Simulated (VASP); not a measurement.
# TbS (F-43m) in VASP: notebook, part 2 of 2

VASP 6.6.1.

## (5) Single point, LDA+U, collinear spin, ferromagnetic start

INCAR reads:

```
SYSTEM = TbS
  PREC = Accurate
  ENCUT = 600
  EDIFF = 1E-6
  ISMEAR = 0
  SIGMA = 0.05
  LREAL = .False.
  LASPH = .True.
  NELM = 200
  ALGO = Normal
  ISIF = 2
  LWAVE = .False.
  LCHARG = .False.
  ISPIN = 2
  MAGMOM = 6 0
  LORBIT = 11
  LMAXMIX = 6
  LDAU = .True.
  LDAUTYPE = 2
  LDAUL = 3 -1
  LDAUU = 1 0
  LDAUJ = 0 0
  LDAUPRINT = 1
  GGA = CA
  NBANDS = 24
  GGA_COMPAT = .False.
```

KPOINTS reads:

```
Automatic mesh
0
Gamma
  5 5 5
  0 0 0
```

POSCAR reads:

```
TbS
1.0
    0.0000000000      3.0297989800      3.0297989800
    3.0297989800      0.0000000000      3.0297989800
    3.0297989800      3.0297989800      0.0000000000
Tb S
1 1
Direct
    0.0000000000      0.0000000000      0.0000000000
    0.2500000000      0.2500000000      0.2500000000
```

Potentials or basis: VASP PAW PBE potentials, release 64 (Tb, S).

Run with:

```bash
$ cat potpaw_PBE.64/Tb/POTCAR potpaw_PBE.64/S/POTCAR > POTCAR
$ mpirun -np 1 vasp_std > vasp.out
```

OUTCAR:

```text
SYSTEM = TbS
   PREC = Accurate
   ENCUT = 600
   EDIFF = 1E-6
   ISMEAR = 0
   LREAL = .False.
   LASPH = .True.
   NELM = 200
   ISIF = 2
   ISPIN = 2
   LORBIT = 11
   GGA = CA

 ion  position               nearest neighbor table
   1  0.000  0.000  0.000-   2 2.62   2 2.62   2 2.62   2 2.62
   2  0.250  0.250  0.250-   1 2.62   1 2.62   1 2.62   1 2.62

  LATTYP: Found a face centered cubic cell.
 ALAT       =     6.0595979600

  Lattice vectors:

 A1 = (   0.0000000000,   3.0297989800,   3.0297989800)
 A2 = (   3.0297989800,   0.0000000000,   3.0297989800)
 A3 = (   3.0297989800,   3.0297989800,   0.0000000000)

Analysis of symmetry for initial positions (statically):
=====================================================================
 Subroutine PRICEL returns:
 Original cell was already a primitive cell.
[... 499 lines left out ...]
      1     -40.1182      1.00000
      2     -17.6031      1.00000
      3     -17.6031      1.00000
      4     -17.6031      1.00000
      5     -10.3298      1.00000
      6      -0.8570      1.00000
[... 259 lines left out ...]
     23      12.1180      0.00000
     24      12.9127      0.00000

------------------------ aborting loop because EDIFF is reached ----------------------------------------

  FORCE on cell =-STRESS in cart. coord.  units (eV):
  Direction    XX          YY          ZZ          XY          YZ          ZX
  --------------------------------------------------------------------------------------
  -------------------------------------------------------------------------------------
  Total        0.0871421      0.0871421      0.0871421      0.0000000      0.0000000     -0.0000000
  in kB        2.5099617      2.5099617      2.5099617      0.0000000      0.0000000     -0.0000000
  external PRESSURE =       2.5099617 kB  Pullay stress =       0.0000000 kB

 VOLUME and BASIS-vectors are now :
 -----------------------------------------------------------------------------
  energy-cutoff  :      600.00
  volume of cell :       55.63
      direct lattice vectors                 reciprocal lattice vectors
     0.000000000  3.029798980  3.029798980    -0.165027450  0.165027450  0.165027450
     3.029798980  0.000000000  3.029798980     0.165027450 -0.165027450  0.165027450
     3.029798980  3.029798980  0.000000000     0.165027450  0.165027450 -0.165027450

 POSITION                                       TOTAL-FORCE (eV/Angst)
 -----------------------------------------------------------------------------------
      0.00000      0.00000      0.00000        -0.000000     -0.000000      0.000000
      1.51490      1.51490      1.51490         0.000000      0.000000     -0.000000
 -----------------------------------------------------------------------------------
    total drift:                               -0.000000     -0.000000     -0.000000

  FREE ENERGIE OF THE ION-ELECTRON SYSTEM (eV)
  ---------------------------------------------------
  free  energy   TOTEN  =       -17.3625604015 eV

  energy  without entropy=      -17.3524295728  energy(sigma->0) =      -17.35749499

 total charge

# of ion       s       p       d       f       tot
--------------------------------------------------
    1        2.034   5.631   0.501   8.192  16.357
    2        1.316   2.456   0.000   0.000   3.772
--------------------------------------------------
tot          3.350   8.087   0.501   8.192  20.129

 magnetization (x)

# of ion       s       p       d       f       tot
--------------------------------------------------
    1       -0.003  -0.045   0.039   5.608   5.599
    2       -0.003  -0.020   0.000   0.000  -0.024
--------------------------------------------------
tot         -0.006  -0.065   0.039   5.608   5.575
```

stdout:

```text
POSCAR found type information on POSCAR TbS
 POSCAR found :  2 types and       2 ions
 scaLAPACK will be used
 -----------------------------------------------------------------------------
|                                                                             |
|                                                                             |
|     You enforced a specific xc type in the INCAR file but a different       |
|     I HOPE YOU KNOW WHAT YOU ARE DOING!                                     |
|                                                                             |
 -----------------------------------------------------------------------------

 LDA part: xc-table for (Slater(with rela. corr.)+CA(PZ))
 , standard interpolation
 POSCAR, INCAR and KPOINTS ok, starting setup
 FFT: planning ... GRIDC
 FFT: planning ... GRID_SOFT
 FFT: planning ... GRID
 WAVECAR not read
 entering main loop
```

Wall time 82 s (1 thread of Intel Xeon 8481C, shared host); peak memory 0.2 GiB.

What came out:

* Free energy: -17.3626 eV
* Pressure: 0.3 GPa
* Net moment: 5.69 μB per cell
* Site moments: Tb +5.60; S -0.02 μB
* Valence electrons inside the program's atomic spheres: Tb 16.36; S 3.77

Eigenvalues of the final occupation matrices:
```
    site  spin  trace                         eigenvalues
site 1 f     1   6.91  0.98 0.99 0.99 0.99 0.99 0.99 0.99
site 1 f     2   1.29  0.01 0.01 0.01 0.12 0.12 0.12 0.91
```

Caveat: the magnetic or orbital state may not be the lowest; the PAW data sets were made with another functional, which shifts forces and pressure a little; spin-orbit coupling is left out, which moves the levels of the heavy elements.

## (6) Summary

| spin | fixed moment (μB) | pressure (GPa) | moment (μB) |
| --- | --- | --- | --- |
| collinear, ferromagnetic start | 6.0 | 0.1 | 6.00 |
| collinear | 5.4 | 0.4 | 5.40 |
| collinear, ferromagnetic start | - | 0.3 | 5.69 |

Alike in all rows: task single point; level LDA+U; potentials or basis VASP PAW PBE potentials, release 64 (Tb, S); Tb f U = 1.0 eV; cell as given; k mesh 5 × 5 × 5; cutoff (eV) 600; smearing gaussian 0.05 eV.

Caveats: the magnetic or orbital state may not be the lowest; the PAW data sets were made with another functional, which shifts forces and pressure a little; spin-orbit coupling is left out, which moves the levels of the heavy elements; the total moment is fixed, so each spin has its own Fermi level and the state may be an excited one (at least some runs).

Absolute energies hang on the potentials; compare differences alone.
